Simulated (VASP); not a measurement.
# A slab model of Al(100), strained, part 3 of 3

Wanted: how Al(100), strained relaxes, and what it costs to take an electron out.

VASP 6.6.1; PBE; plane waves and PAW (Al).

So far. Step 2 (Surface relaxation): The run ended after 3 ionic steps, 0.002 eV below its first step, once the forces on the free atoms met EDIFFG = -0.03. Step 3 (Potential and states of the slab): The vacuum level lies 4.27 eV above the Fermi level at the upper face; both faces agree, as the slab has next to no dipole.

## (4) The slab in a field, field -0.1

A field across the slab, with the atoms held, gives the electronic response: the dipole changes linearly with the field, and the energy has a linear term from the slab's own dipole and a quadratic one from its polarisability.

INCAR

```
SYSTEM = Al
PREC = Normal
ENCUT = 300
EDIFF = 1E-06
NELM = 120
ISMEAR = -1
SIGMA = 0.1
LREAL = .FALSE.
ALGO = Fast
GGA = PE
NBANDS = 20
LORBIT = 11
LWAVE = .FALSE.
LCHARG = .FALSE.
KPAR = 4
IDIPOL = 3
LDIPOL = .TRUE.
DIPOL = 0.5 0.5 0.5
EFIELD = -0.1
LVHAR = .TRUE.
```

POSCAR

```
Al
1.0
    3.9880822500      0.0000000000      0.0000000000
    0.0000000000      3.9880822500      0.0000000000
    0.0000000000      0.0000000000     24.1503384518
Al
8
Direct
    0.0000000000      0.5000000000      0.3723817236
    0.5000000000      0.0000000000      0.3723817236
    0.0000000000      0.0000000000      0.4578931470
    0.5000000000      0.5000000000      0.4578931470
    0.0000000000      0.5000000000      0.5421068530
    0.5000000000      0.0000000000      0.5421068530
    0.0000000000      0.0000000000      0.6276182764
    0.5000000000      0.5000000000      0.6276182764
```

KPOINTS

```
Automatic mesh
0
Gamma
8 8 1
0 0 0
```

PAW data sets: Al (PBE family, release 64).

Started as:

```sh
mpirun -np 4 vasp_std
```

Log:

```text
[... set-up lines as in an earlier step ...]
 entering main loop
       N       E                     dE             d eps       ncg     rms          rms(c)
DAV:   1     0.550123256819E+02    0.55012E+02   -0.56085E+03   600   0.549E+02
DAV:   2    -0.262740254337E+02   -0.81286E+02   -0.79250E+02   888   0.118E+02
DAV:   3    -0.294055548318E+02   -0.31315E+01   -0.30633E+01   720   0.247E+01
DAV:   4    -0.295483831848E+02   -0.14283E+00   -0.14268E+00  1020   0.637E+00
DAV:   5    -0.295520798224E+02   -0.36966E-02   -0.36963E-02   972   0.833E-01    0.423E+00
RMM:   6    -0.292545891538E+02    0.29749E+00   -0.37681E+00   710   0.319E+00    0.299E+00
RMM:   7    -0.287877985016E+02    0.46679E+00   -0.79385E-01   788   0.186E+00    0.231E+00
RMM:   8    -0.282065293992E+02    0.58127E+00   -0.22073E-01   714   0.131E+00    0.925E-01
RMM:   9    -0.281710423465E+02    0.35487E-01   -0.15435E-01   706   0.105E+00    0.299E-01
RMM:  10    -0.281677837952E+02    0.32586E-02   -0.16318E-02   733   0.550E-01    0.115E-01
RMM:  11    -0.281667543545E+02    0.10294E-02   -0.97272E-03   777   0.333E-01    0.885E-02
RMM:  12    -0.281672984716E+02   -0.54412E-03   -0.35490E-03   721   0.210E-01    0.529E-02
RMM:  13    -0.281675258708E+02   -0.22740E-03   -0.76293E-04   838   0.108E-01    0.263E-02
RMM:  14    -0.281684364821E+02   -0.91061E-03   -0.35418E-04   701   0.686E-02    0.148E-02
RMM:  15    -0.281688331025E+02   -0.39662E-03   -0.71416E-05   745   0.387E-02    0.870E-03
RMM:  16    -0.281691474184E+02   -0.31432E-03   -0.44808E-05   732   0.271E-02    0.559E-03
RMM:  17    -0.281692236247E+02   -0.76206E-04   -0.14726E-05   663   0.157E-02    0.695E-03
RMM:  18    -0.281692516678E+02   -0.28043E-04   -0.59263E-06   632   0.104E-02    0.442E-03
RMM:  19    -0.281692815473E+02   -0.29880E-04   -0.38246E-06   539   0.769E-03    0.157E-03
RMM:  20    -0.281692940641E+02   -0.12517E-04   -0.13582E-06   455   0.549E-03    0.621E-04
RMM:  21    -0.281693107497E+02   -0.16686E-04   -0.11980E-06   429   0.432E-03    0.631E-04
RMM:  22    -0.281693147640E+02   -0.40143E-05   -0.25772E-07   340   0.293E-03    0.250E-04
RMM:  23    -0.281693162484E+02   -0.14844E-05   -0.13443E-07   304   0.238E-03    0.531E-04
RMM:  24    -0.281693168946E+02   -0.64622E-06   -0.55237E-08   233   0.179E-03
   1 F= -.28169317E+02 E0= -.28115469E+02  d E =-.107696E+00
```

Run time: 8.8 s. Hardware: 4 MPI ranks of Intel Xeon 6975P-C (Granite Rapids), shared host; peak memory 0.75 GiB.

OUTCAR, selected parts (step 4):

```text
 Found     15 irreducible k-points:

   NELECT =      24.0000    total number of electrons

 dipolmoment           0.000000      0.000000     -0.083429 electrons x Angstroem

 E-fermi :  -0.0289

 k-point     1 :       0.0000    0.0000    0.0000
  band No.  band energies     occupation
    ...
      7      -2.1628      2.00000
      8      -1.0782      1.99994
      9      -1.0782      1.99994
     10      -0.9215      1.99973
     11      -0.9213      1.99973
     12       0.4992      0.01012
     13       0.4996      0.01008
     14       0.8390      0.00034
     15       0.8390      0.00034
     16       1.2453      0.00001
    ...

 k-point     2 :       0.1250    0.0000    0.0000
  band No.  band energies     occupation
    ...
      7      -2.2152      2.00000
      8      -2.0277      2.00000
      9      -0.9452      1.99979
     10      -0.7545      1.99859
     11      -0.5413      1.98817
     12       0.5321      0.00730
     13       0.9295      0.00014
     14       0.9716      0.00009
     15       1.3783      0.00000
     16       1.9976      0.00000
    ...

  Total       -1.6063488     -1.6063488      0.1289557      0.0000000      0.0000000     -0.0000000
  in kB       -6.7003733     -6.7003733      0.5378975      0.0000000      0.0000000     -0.0000000
  external PRESSURE =      -4.2876164 kB  Pullay stress =       0.0000000 kB

 POSITION                                       TOTAL-FORCE (eV/Angst)
 -----------------------------------------------------------------------------------
      0.00000      1.99404      8.99314         0.000000      0.000000     -0.015036
      1.99404      0.00000      8.99314         0.000000      0.000000     -0.015036
      0.00000      0.00000     11.05827         0.000000      0.000000     -0.012110
      1.99404      1.99404     11.05827         0.000000      0.000000     -0.012110
      0.00000      1.99404     13.09206         0.000000      0.000000      0.009156
      1.99404      0.00000     13.09206         0.000000      0.000000      0.009156
      0.00000      0.00000     15.15719        -0.000000     -0.000000      0.017990
      1.99404      1.99404     15.15719        -0.000000     -0.000000      0.017990
 -----------------------------------------------------------------------------------
    total drift:                               -0.000000     -0.000000     -0.000041

  FREE ENERGIE OF THE ION-ELECTRON SYSTEM (eV)
  ---------------------------------------------------
  free  energy   TOTEN  =       -28.1693168946 eV

  energy  without entropy=      -28.0616210642  energy(sigma->0) =      -28.11546898

 vacuum level on the upper side and lower side of the slab         4.929         3.553

 total charge
# of ion       s       p       d       tot
------------------------------------------
    1        0.467   0.303   0.000   0.771
    2        0.467   0.303   0.000   0.771
    3        0.429   0.349   0.000   0.778
    4        0.429   0.349   0.000   0.778
    5        0.429   0.349   0.000   0.778
    6        0.429   0.349   0.000   0.778
    7        0.468   0.303   0.000   0.770
    8        0.468   0.303   0.000   0.770
--------------------------------------------------
tot          3.588   2.607   0.000   6.195

[... 9 parts as in an earlier step ...]

[... 5 further parts left out ...]
```

This step gave:

```
electronic cycles       : 24
energy at zero smearing : -28.12 eV
Fermi energy            : -0.0289 eV
dipole moment           : 0, 0, -0.08343 e·Å
```

Zero at the Fermi level. The planar average of the electrostatic potential by height:

```csv
height (Å),planar average of the electrostatic potential (eV)
0.0,4.27
0.5,3.59
1.0,3.64
1.5,3.69
2.0,3.74
2.5,3.79
3.0,3.84
3.5,3.89
4.0,3.94
4.5,3.99
5.0,4.03
5.5,4.08
6.0,4.11
6.5,4.09
7.0,3.89
7.5,3.08
8.0,0.445
8.5,-7.39
9.0,-15.5
9.5,-7.39
10.0,-1.83
10.5,-6.36
11.0,-15.5
11.5,-8.98
12.0,-2.05
12.5,-5.72
13.0,-15.3
13.5,-9.77
14.0,-2.02
14.5,-4.47
15.0,-14.5
15.5,-11.0
16.0,-0.944
16.5,2.58
17.0,3.82
17.5,4.21
18.0,4.35
18.5,4.43
19.0,4.49
19.5,4.54
20.0,4.59
20.5,4.64
21.0,4.69
21.5,4.74
22.0,4.79
22.5,4.84
23.0,4.89
23.5,4.94
24.0,4.62
```

VASP counts the dipole in electrons times Å, so a positive number points the physical dipole along −c. A positive EFIELD is likewise a physical field along −c.

Energy at zero smearing: -28.11547 eV.

## (5) The slab in a field, field 0.1

Edit INCAR of step 4 so:

```diff
@@ -18,3 +18,3 @@
 DIPOL = 0.5 0.5 0.5
-EFIELD = -0.1
+EFIELD = 0.1
 LVHAR = .TRUE.
```

POSCAR is that of step 4.

KPOINTS is that of step 4.

Started as:

```sh
mpirun -np 4 vasp_std
```

Log:

```text
[... set-up lines as in an earlier step ...]
 entering main loop
       N       E                     dE             d eps       ncg     rms          rms(c)
DAV:   1     0.549386028677E+02    0.54939E+02   -0.56056E+03   600   0.549E+02
DAV:   2    -0.262228171988E+02   -0.81161E+02   -0.79054E+02   856   0.118E+02
DAV:   3    -0.294053963235E+02   -0.31826E+01   -0.31283E+01   716   0.249E+01
DAV:   4    -0.295490739040E+02   -0.14368E+00   -0.14359E+00  1032   0.637E+00
DAV:   5    -0.295521367290E+02   -0.30628E-02   -0.30627E-02   952   0.763E-01    0.423E+00
RMM:   6    -0.292543682489E+02    0.29777E+00   -0.37629E+00   710   0.319E+00    0.299E+00
RMM:   7    -0.287867191750E+02    0.46765E+00   -0.79021E-01   788   0.187E+00    0.231E+00
RMM:   8    -0.282065317616E+02    0.58019E+00   -0.22178E-01   713   0.131E+00    0.927E-01
RMM:   9    -0.281709088065E+02    0.35623E-01   -0.15154E-01   707   0.105E+00    0.297E-01
RMM:  10    -0.281677076707E+02    0.32011E-02   -0.16663E-02   735   0.551E-01    0.116E-01
RMM:  11    -0.281667092495E+02    0.99842E-03   -0.10441E-02   765   0.337E-01    0.853E-02
RMM:  12    -0.281672630756E+02   -0.55383E-03   -0.31428E-03   723   0.206E-01    0.458E-02
RMM:  13    -0.281675460087E+02   -0.28293E-03   -0.84161E-04   843   0.110E-01    0.281E-02
RMM:  14    -0.281684111559E+02   -0.86515E-03   -0.34669E-04   718   0.658E-02    0.146E-02
RMM:  15    -0.281688352213E+02   -0.42407E-03   -0.63483E-05   732   0.381E-02    0.829E-03
RMM:  16    -0.281691431479E+02   -0.30793E-03   -0.45006E-05   731   0.267E-02    0.620E-03
RMM:  17    -0.281692254502E+02   -0.82302E-04   -0.14958E-05   653   0.157E-02    0.627E-03
RMM:  18    -0.281692483454E+02   -0.22895E-04   -0.44204E-06   579   0.995E-03    0.486E-03
RMM:  19    -0.281692811649E+02   -0.32820E-04   -0.44079E-06   571   0.795E-03    0.195E-03
RMM:  20    -0.281692943452E+02   -0.13180E-04   -0.18557E-06   473   0.593E-03    0.739E-04
RMM:  21    -0.281693096259E+02   -0.15281E-04   -0.11638E-06   439   0.452E-03    0.803E-04
RMM:  22    -0.281693147931E+02   -0.51672E-05   -0.35133E-07   391   0.314E-03    0.323E-04
RMM:  23    -0.281693163325E+02   -0.15393E-05   -0.11844E-07   271   0.238E-03    0.498E-04
RMM:  24    -0.281693168812E+02   -0.54867E-06   -0.59001E-08   221   0.193E-03
   1 F= -.28169317E+02 E0= -.28115469E+02  d E =-.107696E+00
```

Elapsed: 10 s, on 4 MPI ranks; peak memory 0.74 GiB; 38 s of CPU time.

Parts of OUTCAR (step 5):

```text
   NELECT =      24.0000    total number of electrons

 dipolmoment           0.000000      0.000000      0.083431 electrons x Angstroem

 E-fermi :  -0.0289

 k-point     1 :       0.0000    0.0000    0.0000
  band No.  band energies     occupation
    ...
      7      -2.1628      2.00000
      8      -1.0782      1.99994
      9      -1.0782      1.99994
     10      -0.9215      1.99973
     11      -0.9213      1.99973
     12       0.4993      0.01012
     13       0.4996      0.01008
     14       0.8390      0.00034
     15       0.8390      0.00034
     16       1.2453      0.00001
    ...

  Total       -1.6063661     -1.6063661      0.1290412      0.0000000      0.0000000      0.0000000
  in kB       -6.7004455     -6.7004455      0.5382545      0.0000000      0.0000000      0.0000000
  external PRESSURE =      -4.2875455 kB  Pullay stress =       0.0000000 kB

 POSITION                                       TOTAL-FORCE (eV/Angst)
 -----------------------------------------------------------------------------------
      0.00000      1.99404      8.99314         0.000000     -0.000000     -0.017943
      1.99404      0.00000      8.99314         0.000000     -0.000000     -0.017943
      0.00000      0.00000     11.05827        -0.000000      0.000000     -0.009234
      1.99404      1.99404     11.05827         0.000000     -0.000000     -0.009234
      0.00000      1.99404     13.09206         0.000000      0.000000      0.012164
      1.99404      0.00000     13.09206         0.000000      0.000000      0.012164
      0.00000      0.00000     15.15719        -0.000000     -0.000000      0.015014
      1.99404      1.99404     15.15719         0.000000      0.000000      0.015014
 -----------------------------------------------------------------------------------
    total drift:                                0.000000     -0.000000      0.000053

  FREE ENERGIE OF THE ION-ELECTRON SYSTEM (eV)
  ---------------------------------------------------
  free  energy   TOTEN  =       -28.1693168812 eV

  energy  without entropy=      -28.0616209284  energy(sigma->0) =      -28.11546890

 vacuum level on the upper side and lower side of the slab         3.553         4.929

[... 12 parts as in an earlier step ...]

[... 5 further parts left out ...]
```

Numbers from this step:

| Item | Value |
| --- | --- |
| dipole moment | 0, 0, 0.08343 e·Å |

The planar average of the electrostatic potential oscillates, so the rows of the table below give means over windows of 2.01 Å about each position, cut where the curve ends. Its maxima inside the range that stand out by 2 % of the span (Å: eV): 0.4: 4.96, 10.1: -1.81, 12.1: -1.96, 14.1: -1.81, 18.0: 4.11. Its minima: 8.9: -15.5, 11.1: -15.8, 13.1: -15.8, 15.2: -15.5.

Zero at the Fermi level. The planar average of the electrostatic potential by height; means over each step:

height (Å), planar average of the electrostatic potential (eV) and a bar from the least value:
```
     1.00        4.8 ##############################
     3.01        4.7 ##############################
     5.02        4.5 #############################
     7.03        3.5 ###########################
     9.04       -7.8 #
    11.05       -8.2 
    13.06       -8.2 
    15.07       -7.9 #
    17.08        3.3 ##########################
    19.09        4.0 ############################
    21.10        3.8 ############################
    23.11        3.7 ###########################
```

Energy at zero smearing: -28.11547 eV.

## (6) Putting the energies together

This step: slab, PBE; plane waves and PAW (VASP 6.6.1).

This step runs nothing: it gathers the runs above.

Numbers from this step:

| Quantity | Value |
| --- | --- |
| polarisability per area of the slab or monolayer | 0.7553 Å |

VASP counts both for electrons: a positive EFIELD is a field along -c, and a positive dipole, in electrons times A, points along -c. Field, by row:

```csv
EFIELD (eV/Å),dipole along z (e Å),energy change (eV)
-0.1,-0.08343,-0.004171
0,0,0
0.1,0.08343,-0.004171
```

The polarisability is the slope of the dipole against the field, as a volume for each unit of area.

## (7) What came out

```yaml
work_function_of_the_clean_slab: 4.27 eV
polarisability_per_area_of_the_slab_or_monolayer: 0.755 Å
```

The work function is 4.27 eV at both faces. The atom that ends on top (Al) moved outwards by 0.01 Å, counted from the mean of all atoms. The cell in the plane was kept as given and was not relaxed here.

[Lines on the potential files, build, host, timing and source positions are cut from VASP's logs without a mark.]

[Logs are printed without paths, hosts, clocks, repeated set-up lines and the standing remarks that a program may print on its own settings, such as how far it seeks lower states.]

[Hosts, paths, dates, database ids (printed as entryN), source tags and the programs' standing remarks are cut or masked in the printed files.]

[Runs that stopped without an error message from VASP are left out.]

[In band tables of VASP the shares of atoms and orbitals are scaled to a sum of 1 inside the atoms' spheres.]
